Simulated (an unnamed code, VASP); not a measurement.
# Cross-check of Hf (Hf strained to the junction's net) between VASP and the unnamed code

Aim: how closely do two programs agree when they are given the same cell, functional and k mesh? The structure shown is the end of the unnamed-code relaxation below.

Calculated with the unnamed code; plane waves, with VASP 6.6.1 beside it; PBE.

## Step 1: The starting structure

The structure is hexagonal, space group P6_3/mmc (No. 194). Conventional cell: a = 3.200 Å, b = 3.200 Å, c = 5.079 Å, α = 90.00°, β = 90.00°, γ = 120.00°. Hf has 12 Hf at 3.14 to 3.20 Å nearest.

## Step 2: unnamed code: relaxation, PBE

The unnamed code runs on its default PAW (the set named soft_2) files.

This run makes the geometry at which the two programs are then compared.

input.yaml

```yaml
crystal:
  lattice:
    - [3.2, 0.0, 0.0]
    - [-1.6, 2.7712812921, 0.0]
    - [0.0, 0.0, 5.05]
  atoms:
    - { symbol: Hf, position: [0.0, 0.0, 0.0] }
    - { symbol: Hf, position: [0.3333333333, 0.6666666667, 0.5] }
kpoints:
  mp_grid: { grid: [12, 12, 6] }
scf:
  occupations: { method: fermi_dirac, width: 0.1 }
  max_iter: 150
hamiltonian:
  xc: pbe
relax:
  f_tol: 0.01
  max_steps: 40
  cell: { fix: [a, b, angles] }
```

Launch:

```
dft run input.yaml --threads 4 --pin off --max-ram 16384MiB --backend cpu --events-out ev --progress --plain --runs-dir out
```

Numbers of over 12 decimals in the logs are rounded to 6 here.

Log:

```text
Engine: dft, aarch64-unknown-linux-gnu
Pseudopotentials: kind: paw
Pseudopotential: Hf, paw, valence charge 26, recommended cutoff 420 eV (normal), Hf.paw
Functional definition: PBE
  parameter kappa = 0.804
  parameter beta = 0.066725
  exchange = pbe_x(kappa = kappa, mu = beta*pi^2/3)
  correlation = pbe_c(beta = beta)
Crystal: 2 atoms, lattice volume = 44.784 Å³
Basis set: ecut = 420 eV, 881 PW (Γ), exchange–correlation on 48×48×72 points (8 copies of the dense FFT grid, shifted against one another)
Bands: 32, of which v1, the nominal top of the filled ones, is band 26 counted from 1 (25 counted from 0)
Symmetry: 24 space group operations
Space group: P63/mmc (ITA 194), of the structure as read, at distance tolerance 3.6e-5 Å
k-points: 76 of 864
Non-local potential: Hf, projectors of the file, l = 0: 3, l = 1: 2, l = 2: 2, l = 3: 3
PAW form: soft (Blöchl's): semilocal exchange-correlation on the pseudo side does not see the compensation charge
PAW one-centre angular grid: Hf, 590 points (default); XC on 64 Gauss nodes
Initial density: superposition of atomic densities (neutral atoms: chi_scale 0, normalization atom), corrected by the library's trained network
Initial wavefunctions: pseudopotential atomic-orbital guess
Functional: x = pbe(κ = 0.804, μ = 0.219515), c = pbe(β = 0.066725)
SCF iter   1: F=—  HF=-31442.749133 eV  |F-HF|=—  |Δ(HF+E_count)|=         —  Δρ=2.87e-3  dr2=1.78e-3  ethr=1.77e-3  ⟨swp⟩=4.4  Hψ=7972  notcnv=0
preconditioner: auto → Kerker (q_TF=auto, 2.797 Å⁻¹)  [metal: Δε(μ)=0.018 eV  Ē_g=17.571 eV  σ=0.100 eV  W_gap=0.04  n_scr=22 (ndim 8)  ℏωp=38.4 eV  f_vac=0.000  D(μ)=1.67/eV (n_scr^D=22)]
SCF iter   2: F=—  HF=-31442.749448 eV  |F-HF|=—  |Δ(HF+E_count)|=   3.15e-4  Δρ=1.81e-3  dr2=7.81e-4  ethr=3.42e-6  ⟨swp⟩=2.5  Hψ=4708  notcnv=0
SCF iter   3: F=—  HF=-31442.749669 eV  |F-HF|=—  |Δ(HF+E_count)|=   2.21e-4  Δρ=2.84e-4  dr2=3.23e-5  ethr=1.50e-6  ⟨swp⟩=3.0  Hψ=4403  notcnv=0
SCF iter   4: F=—  HF=-31442.749681 eV  |F-HF|=—  |Δ(HF+E_count)|=   1.18e-5  Δρ=1.54e-4  dr2=5.83e-6  ethr=6.21e-8  ⟨swp⟩=2.0  Hψ=4426  notcnv=0
SCF iter   5: F=—  HF=-31442.749679 eV  |F-HF|=—  |Δ(HF+E_count)|=   1.84e-6  Δρ=5.31e-5  dr2=6.90e-7  ethr=1.12e-8  ⟨swp⟩=2.1  Hψ=3829  notcnv=0
SCF iter   6: F=-31442.749679 eV  HF=-31442.749679 eV  |F-HF|=1.10e-8  |Δ(HF+E_count)|=   4.38e-7  Δρ=1.28e-5  dr2=3.77e-8  ethr=1.92e-10  ⟨swp⟩=5.3  Hψ=10578  notcnv=0
SCF 1 converged in 6 iterations: F = -31442.749679 eV  dr2 = 3.77e-8
  greatest PAW one-centre occupation: 0.998 electrons in one spin orbital (limit 2), on the Hf atom at site 1 (counted from 0), in its partial waves of l = 0
relax step   1: F+E_penalty+E_count = -31442.74967924 eV  Δ(F+E_penalty+E_count) = +0.000e0 eV  max|allowed force component| = 9.252e-17 eV/Å  Δτ_max = 0.0000 Å  P = +0.786 GPa  Ω = 44.784 Å³  fix = [a, b, alpha, beta, gamma]  reactions: a +0.630, b +0.630 GPa  (6 SCF iters, dr2 threshold 1.00e-7 eV, accepted)
[...]
relax step   2: F+E_penalty+E_count = -31442.74985133 eV  Δ(F+E_penalty+E_count) = -1.721e-4 eV  max|allowed force component| = 3.024e-16 eV/Å  Δτ_max = 0.0000 Å  P = -0.328 GPa  Ω = 45.238 Å³  energy of the carried Pulay correction = -1.263e-4 eV  fix = [a, b, alpha, beta, gamma]  reactions: a -0.056, b -0.056 GPa  (5 SCF iters, dr2 threshold 2.00e-7 eV, accepted)
[...]
relax step   3: F+E_penalty+E_count = -31442.75046423 eV  Δ(F+E_penalty+E_count) = -6.129e-4 eV  max|allowed force component| = 3.140e-16 eV/Å  Δτ_max = 0.0000 Å  P = +0.157 GPa  Ω = 45.037 Å³  energy of the carried Pulay correction = -7.058e-5 eV  fix = [a, b, alpha, beta, gamma]  reactions: a +0.242, b +0.242 GPa  (4 SCF iters, dr2 threshold 2.00e-7 eV, accepted)
[...]
relax step   4: F+E_penalty+E_count = -31442.75053402 eV  Δ(F+E_penalty+E_count) = -6.979e-5 eV  max|allowed force component| = 3.140e-16 eV/Å  Δτ_max = 0.0000 Å  P = +0.158 GPa  Ω = 45.037 Å³  fix = [a, b, alpha, beta, gamma]  reactions: a +0.242, b +0.242 GPa  stress off target by 1.15e-2 GPa on what of the cell is left free  SCF on the basis re-selected at this cell (its energy is not comparable with the rows above)  (6 SCF iters)
basis re-selected at this cell: Δ(F+E_penalty+E_count) = -6.979e-5 eV, ΔP = +0.000 GPa vs the last step (what re-selecting the basis moved, of the pressure what is left beyond the Pulay correction that the steps carried, after the strain that the cell walked since its last selection, with what the two solves' SCF thresholds leave and, on support functions, any second-order correction that the steps lacked; it is no m [...]
SCF converged after 6 iterations
Free energy (F): -31442.750534 eV
Harris-Foulkes:  -31442.750534 eV  (|F-HF|=7.28e-12)
Internal energy: -31442.693174 eV  (E = F + TS)
E sigma→0 (E₀):  -31442.721854 eV
Entropy (-TS):   -0.057360 eV (-28.680 meV/atom)
Fermi energy:    19.748150 eV
--- Per-component energies (eV) ---
  E_band       = 64.522439
  E_kinetic    = 848.030164
  E_local      = -10177.103740  (includes V_loc(G=0)·N_el)
  E_nonlocal   = -2488.740520
  E_hartree    = 4785.324375
  E_xc         = -600.155202
  E_vxc        = -532.288774  (∫ρ·V_xc dr)
  E_paw        = -13855.542148  (= ΣΔE_a)
  E_vpaw       = 2843.976459  (= ΣTr[D̂ρ^β])
  E_aug_tail   = -0.000002  (compensation charges beyond the density's cutoff)
  E_ewald      = -9954.506100
  E_smearing   = -0.057360  (= −TS)
  E_closure    = -0.000000  (closes the sum)
  Σ components = -31442.750534   (vs F -31442.750534, Δ=0.00e0)
--- Forces (eV/Å), atoms counted from 1 ---
  atom   1  Hf     0.00000000     0.00000000    -0.00000000
  atom   2  Hf     0.00000000    -0.00000000     0.00000000
  max |Σ_I F_I| component: 5.55e-17 eV/Å
--- Stress (GPa, compression-positive) ---
        0.242499       0.000000       0.000000
        0.000000       0.242499       0.000000
        0.000000       0.000000      -0.011534
  P = ⅓ Tr σ = 0.1578 GPa (1.578 kbar)
--- Relaxed structure (3 steps of the walk, 3 accepted, 1 SCFs on fresh bases) ---
  F+E_penalty+E_count = -31442.75053402 eV   max|allowed force component| = 3.140e-16 eV/Å   (the final SCF, on the basis selected at the relaxed cell)
  cell:  # Å, volume = 45.0373 Å³
    - [3.200000, 0, 0]
    - [-1.600000, 2.771281, 0]
    - [0, 0, 5.078579]
  atoms:
    - { symbol: Hf, position: [9.251858539620026e-18, -5.0885221963063406e-17, 0] }
    - { symbol: Hf, position: [0.333333, 0.666667, 0.500000] }
```

Run time: 4.3 s. Hardware: 4 threads of Arm Neoverse V2, shared host; peak memory 0.41 GiB.

In the SCF lines HF is the Harris–Foulkes energy and dr2 the Hartree energy of the density residual, in eV; the loop may stop once dr2 is under the threshold and the program's other checks hold. Hψ counts applications of the Hamiltonian.

## Step 3: VASP: single point, PBE

The same cell, functional, mesh and smearing now go to VASP, with its own data sets.

Lines of VASP's logs that name or quote its potential files are left out.

INCAR

```
SYSTEM = Hf
PREC = Accurate
ENCUT = 500
EDIFF = 1E-06
NELM = 120
ISMEAR = -1
SIGMA = 0.1
LREAL = .FALSE.
ALGO = Normal
GGA = PE
NBANDS = 16
LASPH = .TRUE.
LORBIT = 11
LWAVE = .FALSE.
LCHARG = .FALSE.
ISIF = 2
GGA_COMPAT = .FALSE.
```

POSCAR

```
Hf
1.0
    3.2000000000      0.0000000000      0.0000000000
   -1.6000000000      2.7712812921      0.0000000000
    0.0000000000      0.0000000000      5.0785791779
Hf
2
Direct
    0.0000000000      0.0000000000      0.0000000000
    0.3333333333      0.6666666667      0.5000000000
```

KPOINTS

```
Automatic mesh
0
Gamma
12 12 6
0 0 0
```

The projector-augmented-wave data sets are Hf_pv (PBE family, release 64).

Launch:

```
mpirun -np 1 vasp_std
```

Log:

```text
[banner, memory and clock lines left out]
running    1 mpi-ranks, on    1 nodes
 distrk:  each k-point on    1 cores,    1 groups
 distr:  one band on    1 cores,    1 groups

 POSCAR found type information on POSCAR Hf
 POSCAR found :  1 types and       2 ions
 LDA part: xc-table for (Slater+PW92), standard interpolation
 POSCAR, INCAR and KPOINTS ok, starting setup
 FFT: planning ... GRIDC
 FFT: planning ... GRID_SOFT
 FFT: planning ... GRID
 WAVECAR not read
 entering main loop
       N       E                     dE             d eps       ncg     rms          rms(c)
DAV:   1     0.476053135520E+02    0.47605E+02   -0.11115E+04  2432   0.114E+03
DAV:   2    -0.189348295925E+02   -0.66540E+02   -0.64997E+02  3184   0.248E+02
DAV:   3    -0.205834756593E+02   -0.16486E+01   -0.16388E+01  3304   0.271E+01
DAV:   4    -0.205967522338E+02   -0.13277E-01   -0.13269E-01  2960   0.298E+00
DAV:   5    -0.205969350885E+02   -0.18285E-03   -0.18284E-03  3240   0.284E-01    0.649E+01
DAV:   6    -0.200687184254E+02    0.52822E+00   -0.50367E-01  2904   0.482E+00    0.384E+01
DAV:   7    -0.198863550111E+02    0.18236E+00   -0.84929E-01  2952   0.600E+00    0.184E+00
DAV:   8    -0.198758490643E+02    0.10506E-01   -0.55062E-02  2808   0.160E+00    0.378E-01
DAV:   9    -0.198759554450E+02   -0.10638E-03   -0.11463E-03  3400   0.253E-01    0.196E-01
DAV:  10    -0.198759408570E+02    0.14588E-04   -0.56359E-05  2864   0.530E-02    0.222E-01
DAV:  11    -0.198759447846E+02   -0.39276E-05   -0.58275E-06  3112   0.190E-02    0.115E-02
DAV:  12    -0.198759448197E+02   -0.35133E-07   -0.39634E-07  1792   0.456E-03
   1 F= -.19875945E+02 E0= -.19847243E+02  d E =-.574027E-01
```

Hardware: 1 MPI rank of Intel Xeon 6975P-C (Granite Rapids), shared host.

OUTCAR, selected parts (step 3):

```text
ion  position               nearest neighbor table
   1  0.000  0.000  0.000-   2 3.14   2 3.14   2 3.14   2 3.14   2 3.14   2 3.14
   2  0.333  0.667  0.500-   1 3.14   1 3.14   1 3.14   1 3.14   1 3.14   1 3.14

  LATTYP: Found a hexagonal cell.
 ALAT       =     3.2000000000
 C/A-ratio  =     1.5870559931

 Subroutine GETGRP returns: Found 24 space group operations
 (whereof 12 operations were pure point group operations)

The static configuration has the point symmetry D_3h.
 The point group associated with its full space group is D_6h.

 Found     76 irreducible k-points:

   k-points           NKPTS =     76   k-points in BZ     NKDIM =     76   number of bands    NBANDS=     16

   dimension x,y,z NGX =    24 NGY =   24 NGZ =   40
   dimension x,y,z NGXF=    48 NGYF=   48 NGZF=   80

   ENCUT  =  500.0 eV  36.75 Ry    6.06 a.u.   5.83  5.83  9.26*2*pi/ulx,y,z

   NELECT =      20.0000    total number of electrons

 k-points in reciprocal lattice and weights: Automatic mesh
   0.00000000  0.00000000  0.00000000       0.001
   0.08333333 -0.00000000  0.00000000       0.007
   0.16666667 -0.00000000  0.00000000       0.007
   0.25000000 -0.00000000  0.00000000       0.007
   0.33333333  0.00000000  0.00000000       0.007
   0.41666667 -0.00000000  0.00000000       0.007
   0.50000000 -0.00000000  0.00000000       0.003
   0.08333333  0.08333333  0.00000000       0.007
   0.16666667  0.08333333  0.00000000       0.014
[...]
0.33333333  0.25000000  0.50000000       0.014
   0.33333333  0.33333333  0.50000000       0.002

 average (electrostatic) potential at core
       1 -37.4529       2 -37.4529

 E-fermi :   4.8586

 k-point     1 :       0.0000    0.0000    0.0000
  band No.  band energies     occupation
    ...
      4     -25.3556      2.00000
      5     -25.3522      2.00000
      6     -25.3522      2.00000
      7      -2.4859      2.00000
      8       1.1755      2.00000
      9       5.4682      0.00449
     10       6.0582      0.00001
     11       6.0582      0.00001
     12       6.2998      0.00000
     13       6.8638      0.00000
    ...

 k-point     2 :       0.0833   -0.0000    0.0000
  band No.  band energies     occupation
    ...
      4     -25.3919      2.00000
      5     -25.3635      2.00000
      6     -25.3573      2.00000
      7      -2.2772      2.00000
      8       1.3820      2.00000
      9       5.2002      0.06359
     10       5.5575      0.00184
     11       6.2549      0.00000
     12       6.6021      0.00000
     13       6.7173      0.00000
    ...

 k-point     3 :       0.1667   -0.0000    0.0000
  band No.  band energies     occupation
    ...
      6     -25.3724      2.00000
      7      -1.6814      2.00000
      8       1.9334      2.00000
      9       4.5553      1.90806
     10       4.8677      0.95471
     11       6.0984      0.00001
     12       6.7831      0.00000
     13       6.8344      0.00000
     14       6.8884      0.00000
     15       7.2352      0.00000
    ...

  Total       -0.0468359     -0.0468359     -0.1470868      0.0000000      0.0000000      0.0000000
  in kB       -1.6661588     -1.6661588     -5.2325271      0.0000000      0.0000000      0.0000000
  external PRESSURE =      -2.8549482 kB  Pullay stress =       0.0000000 kB

  energy-cutoff  :      500.00
  volume of cell :       45.04
      direct lattice vectors                 reciprocal lattice vectors
     3.200000000  0.000000000  0.000000000     0.312500000  0.180421959  0.000000000
    -1.600000000  2.771281292  0.000000000     0.000000000  0.360843918  0.000000000
     0.000000000  0.000000000  5.078579178     0.000000000  0.000000000  0.196905466

 POSITION                                       TOTAL-FORCE (eV/Angst)
 -----------------------------------------------------------------------------------
      0.00000      0.00000      0.00000        -0.000000      0.000000      0.000000
     -0.00000      1.84752      2.53929         0.000000      0.000000      0.000000
 -----------------------------------------------------------------------------------
    total drift:                                0.000000     -0.000000     -0.000000

  FREE ENERGIE OF THE ION-ELECTRON SYSTEM (eV)
  ---------------------------------------------------
  free  energy   TOTEN  =       -19.8759448197 eV

  energy  without entropy=      -19.8185421312  energy(sigma->0) =      -19.84724348

 total charge
# of ion       s       p       d       tot
------------------------------------------
    1        0.392   6.385   1.538   8.315
    2        0.392   6.385   1.538   8.315
--------------------------------------------------
tot          0.784  12.769   3.077  16.630

[... 3 further parts left out ...]
```

Harder data sets than Hf_pv exist (the GW ones), and pressures, volumes and forces can shift noticeably with them.

## Step 4: Side by side

Known differences besides the potentials themselves: the data sets hold 52 valence electrons in the unnamed code (on its default PAW (the set named soft_2) files) and 20 in VASP; the cutoff is 420 eV in the unnamed code and 500 eV in VASP; the unnamed code's pressure holds a Pulay correction, VASP's none. Total energies have different zeros and are not compared.

Both answers:

```csv
quantity,unnamed code,VASP,difference
pressure (GPa),0.16,-0.29,+0.44
```

## Step 5: What came out

```yaml
difference_in_pressure_single_point_pbe: 0.44 GPa
```

What this shows: The difference in pressure is 0.44 GPa (single point, PBE), within the 1 GPa picked in this series as the mark of a large difference. The data sets hold unlike numbers of valence electrons (52 in the unnamed code and 20 in VASP), so part of the differences may come from the potentials. How closely two codes agree says nothing of how well the functional describes the real material.

[Lines on the potential files, build, host, timing and source positions are cut from VASP's logs without a mark.]

[Logs are printed without paths, hosts, clocks, repeated set-up lines and the standing remarks that a program may print on its own settings, such as how far it seeks lower states.]

[Hosts, paths, dates, database ids (printed as entryN), source tags and the programs' standing remarks are cut or masked in the printed files.]

[VASP runs that did not converge can be left out without a line of their own.]
